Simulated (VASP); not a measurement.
Given:

```
CELL_PARAMETERS angstrom
      0.00000     3.25392     3.25392
      3.25392     0.00000     3.25392
      3.25392     3.25392     0.00000
ATOMIC_POSITIONS crystal
  Mg 0.00000 0.00000 0.00000
  Te 0.25000 0.25000 0.25000
```

The numbers are results of HSE06 screened hybrid, VASP's PBE PAW potentials (set 64) (plane waves; VASP), not measurements. Run with 520 eV cut-off, 6×6×6 Γ-centred mesh, Gaussian smearing of 0.050 eV, potentials Mg Te.

Unless said otherwise, spin-orbit coupling is left out, though it shifts the bands of the heavy elements here.

Q: What does the run give for the energy per atom (σ→0), band gap (over the mesh, the named points and PBE's band edges) with the smallest direct gap where there is one?

A: 
```yaml
band gap (over the mesh, the named points and PBE's band edges): 3.09 eV
smallest direct gap (over the mesh, the named points and PBE's band edges): 3.09 eV
energy per atom (σ→0): -3.785 eV/atom
```

Total energies compare only between runs with the same potentials, cut-off and functional.

The compound is MgTe in the zinc blende structure, whereas wurtzite is the usual form. It was relaxed first.
